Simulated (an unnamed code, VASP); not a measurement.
# Cross-check of GePt between VASP and the unnamed code, part 2 of 2

Aim: how closely do two programs agree when they are given the same cell, functional and k mesh? The cell is generated by rule, not measured, and may not be a known phase. The cell is taken from a series of runs on this material, whose earlier steps may have relaxed, scaled, displaced or heated it; both programs get it as it stands.

VASP 6.6.1 and the unnamed code.

So far. Step 5 (VASP: single point, PBE, pair 2): The run ends at a pressure of 0.04 GPa, with forces up to 0.018 eV/Å. Step 6 (unnamed code: single point, PBE, pair 2): The run ends at a pressure of 0.02 GPa, with forces up to 0.017 eV/Å.

## 7. Differences

What differs besides the data sets and the points named for the pairs above, as far as they apply: the data sets hold 128 valence electrons in the unnamed code (on its default PAW (the set named soft_2) files) and 96 in VASP. Total energies have different zeros and are not compared.

Both answers:

```csv
quantity,unnamed code,VASP,difference
pressure (GPa),0.02,0.04,-0.02
```

## 8. VASP: single point, PBE, pair 3

A single point takes one fixed geometry, so differences don't come from the geometry; what else differs is listed under the comparison.

INCAR reads:

```
SYSTEM = GePt
PREC = Accurate
ENCUT = 500
EDIFF = 1E-06
NELM = 120
ISMEAR = 1
SIGMA = 0.2
LREAL = .FALSE.
ALGO = Normal
GGA = PE
NBANDS = 59
LASPH = .TRUE.
LORBIT = 11
LWAVE = .FALSE.
LCHARG = .FALSE.
ISIF = 2
GGA_COMPAT = .FALSE.
KPAR = 2
```

POSCAR reads:

```
GePt
1.0
   -3.9283139825     -0.0000028143      0.0000000000
    0.0000000000      0.0000000000     -6.6808018020
    0.0000048745     -6.8040394059      0.0000000000
Pt Ge
4 4
Direct
    0.5000000000      0.9835773708      0.1776476691
    0.0000000000      0.0088334589      0.6556856643
    0.0000000000      0.5088334589      0.3443143357
    0.5000000000      0.4835773708      0.8223523309
    0.5000000000      0.6119579978      0.1544160626
    0.0000000000      0.6456311725      0.6789172708
    0.0000000000      0.1456311725      0.3210827292
    0.5000000000      0.1119579978      0.8455839374
```

KPOINTS reads:

```
Automatic mesh
0
Gamma
10 6 6
0 0 0
```

The projector-augmented-wave data sets are Pt and Ge_d (PBE family, release 64).

Started as:

```bash
$ mpirun -np 2 vasp_std
```

Numbers of over 12 decimals in the logs are rounded to 6 here.

What it wrote:

```text
[... set-up lines as in an earlier step ...]
 entering main loop
       N       E                     dE             d eps       ncg     rms          rms(c)
DAV:   1     0.119362524070E+04    0.11936E+04   -0.41497E+04 15321   0.364E+03
DAV:   2     0.180951555688E+03   -0.10127E+04   -0.96691E+03 11368   0.106E+03
DAV:   3    -0.275721085582E+02   -0.20852E+03   -0.19355E+03 12335   0.230E+02
DAV:   4    -0.447796004821E+02   -0.17207E+02   -0.16766E+02 13007   0.775E+01
[...]
DAV:  12    -0.440256063815E+02   -0.85375E-05   -0.73130E-05 12693   0.599E-02    0.972E-03
DAV:  13    -0.440256114297E+02   -0.50482E-05   -0.11707E-05 13259   0.277E-02    0.543E-03
DAV:  14    -0.440256113061E+02    0.12363E-06   -0.10585E-06  7502   0.993E-03
   1 F= -.44025611E+02 E0= -.44026856E+02  d E =0.373259E-02
```

From OUTCAR (step 8):

```text
  Total       -1.4781895     -0.8392439     -0.6155500     -0.0000005      0.0000000      0.0000000
  in kB      -13.2629185     -7.5300385     -5.5229657     -0.0000041      0.0000000      0.0000000
  external PRESSURE =      -8.7719742 kB  Pullay stress =       0.0000000 kB

 POSITION                                       TOTAL-FORCE (eV/Angst)
 -----------------------------------------------------------------------------------
     -1.96416     -1.20872     -6.57109         0.000000     -0.158562      0.010980
      0.00000     -4.46131     -0.05901         0.000000     -0.112091     -0.021733
      0.00000     -2.34273     -3.39942        -0.000000      0.112091     -0.021733
     -1.96415     -5.59532     -3.23068        -0.000000      0.158562      0.010980
     -1.96416     -1.05065     -4.08837         0.000000     -0.078406     -0.009724
      0.00000     -4.61938     -4.31333         0.000000     -0.063245      0.020477
      0.00000     -2.18466     -0.97293        -0.000000      0.063245      0.020477
     -1.96415     -5.75339     -0.74797        -0.000000      0.078406     -0.009724
 -----------------------------------------------------------------------------------
    total drift:                                0.000000     -0.000009      0.003523

  FREE ENERGIE OF THE ION-ELECTRON SYSTEM (eV)
  ---------------------------------------------------
  free  energy   TOTEN  =       -44.0256113061 eV

  energy  without entropy=      -44.0293438936  energy(sigma->0) =      -44.02685550

[... 2 parts as in an earlier step ...]

[... 1 further part left out ...]
[key lines of the parts left out:]
E-fermi :   5.4711
```

The run ends at a pressure of -0.88 GPa, with forces up to 0.16 eV/Å.

## 9. The unnamed code: single point, PBE, pair 3

The same cell, functional, mesh and smearing now go to the unnamed code, which takes its cutoff from its data sets.

The cell is taken from a series of runs on this material, whose earlier steps may have relaxed, scaled, displaced or heated it; both programs get it as it stands.

input.yaml reads:

```yaml
crystal:
  lattice:
    - [-3.9283139825, -2.8143e-06, 0.0]
    - [0.0, 0.0, -6.680801802]
    - [4.8745e-06, -6.8040394059, 0.0]
  atoms:
    - { symbol: Pt, position: [0.5, 0.9835773708, 0.1776476691] }
    - { symbol: Pt, position: [0.0, 1.0088334589, 0.6556856643] }
    - { symbol: Pt, position: [0.0, 0.5088334589, 0.3443143357] }
    - { symbol: Pt, position: [0.5, 0.4835773708, 0.8223523309] }
    - { symbol: Ge, position: [0.5, 0.6119579978, 0.1544160626] }
    - { symbol: Ge, position: [0.0, 0.6456311725, 0.6789172708] }
    - { symbol: Ge, position: [0.0, 0.1456311725, 0.3210827292] }
    - { symbol: Ge, position: [0.5, 0.1119579978, 0.8455839374] }
kpoints:
  mp_grid: { grid: [10, 6, 6] }
hamiltonian:
  xc: pbe
scf:
  occupations: { method: methfessel_paxton, width: 0.2 }
output:
  forces: true
  stress: true
  eigenvalues: true
  write_density: true
  write_potential: true
  elf: true
  volumetric_format: npy
```

Started as:

```bash
$ dft run input.yaml --threads 4 --pin off --max-ram 7168MiB --backend cpu --events-out ev --progress --plain --runs-dir out
```

What it wrote:

```text
[...]
Crystal: 8 atoms, lattice volume = 178.567 Å³
Basis set: ecut = 420 eV, 3505 PW (Γ), exchange–correlation on 54×90×96 points (8 copies of the dense FFT grid, shifted against one another)
Bands: 77, of which v1, the nominal top of the filled ones, is band 64 counted from 1 (63 counted from 0)
Symmetry: 4 space group operations
[...]
k-points: 96 of 360 (time reversal used)
[...]
k-point 0: bands = [... 60 lower, 8.9283, 9.5741, 9.7796, 10.4697, 11.8030, 13.0164, 14.5668, 14.6677, ... 9 higher]
  k-point 1: bands = [... 60 lower, 8.9700, 9.5854, 10.2039, 10.7725, 11.9912, 13.2915, 14.0371, 14.4207, ... 9 higher]
  k-point 2: bands = [... 60 lower, 9.1540, 9.8333, 10.3974, 11.9947, 12.4803, 12.7936, 13.8395, 13.9956, ... 9 higher]
  k-point 95: bands = [... 60 lower, 9.0734, 9.0734, 9.0817, 9.0817, 12.6189, 12.6189, 12.8168, 12.8168, ... 9 higher]
[key lines of the parts left out:]
SCF converged after 6 iterations
Free energy (F): -67273.576387 eV
Fermi energy:    11.389655 eV
P = ⅓ Tr σ = -0.8861 GPa (-8.861 kbar)
```

Wall time 47 s (4 threads of Arm Neoverse V1, shared host); peak memory 1.1 GiB.

The run ends at a pressure of -0.89 GPa, with forces up to 0.16 eV/Å.

## 10. Differences

What differs besides the data sets and the points named for the pairs above, as far as they apply: the data sets hold 128 valence electrons in the unnamed code (on its default PAW (the set named soft_2) files) and 96 in VASP. Total energies have different zeros and are not compared.

Compared:

```csv
quantity,unnamed code,VASP,difference
pressure (GPa),-0.89,-0.88,-0.01
```

Forces (eV/Å; atoms numbered as in POSCAR):

```csv
atom,"unnamed code x, y, z","VASP x, y, z"
Pt1,"0.000, -0.158, 0.009","0.000, -0.159, 0.011"
Pt2,"0.000, -0.109, -0.023","0.000, -0.112, -0.022"
Pt3,"0.000, 0.109, -0.023","0.000, 0.112, -0.022"
Pt4,"0.000, 0.158, 0.009","0.000, 0.159, 0.011"
Ge5,"0.000, -0.079, -0.010","0.000, -0.078, -0.010"
Ge6,"0.000, -0.059, 0.023","0.000, -0.063, 0.020"
Ge7,"0.000, 0.059, 0.023","0.000, 0.063, 0.020"
Ge8,"0.000, 0.079, -0.010","0.000, 0.078, -0.010"
```

The forces differ by 1.8 meV/Å r.m.s., which is 2.8 % of the r.m.s. force of 0.064 eV/Å (both taken over all components).

## 11. What came out

| Item | Value |
| --- | --- |
| difference in pressure (single point, PBE, pair 1) | -0.045 GPa |
| difference in pressure (single point, PBE, pair 2) | -0.023 GPa |
| r.m.s. force difference (single point, PBE, pair 3) | 1.8 meV/Å |

What this shows: The r.m.s. force difference is 1.8 meV/Å (single point, PBE, pair 3), within the 12 meV/Å picked in this series as the mark of a large difference. The data sets hold unlike numbers of valence electrons (64 in the unnamed code and 48 in VASP and 128 in the unnamed code and 96 in VASP), so part of the differences may come from the potentials. 2 further pairs of this series are not shown here. How closely two codes agree says nothing of how well the functional describes the real material.

[Lines on the potential files, build, host, timing and source positions are cut from VASP's logs without a mark.]

[Logs are printed without paths, hosts, clocks, repeated set-up lines and the standing remarks that a program may print on its own settings, such as how far it seeks lower states.]

[Hosts, paths, dates, database ids (printed as entryN), source tags and the programs' standing remarks are cut or masked in the printed files.]

[VASP runs that did not converge can be left out without a line of their own.]
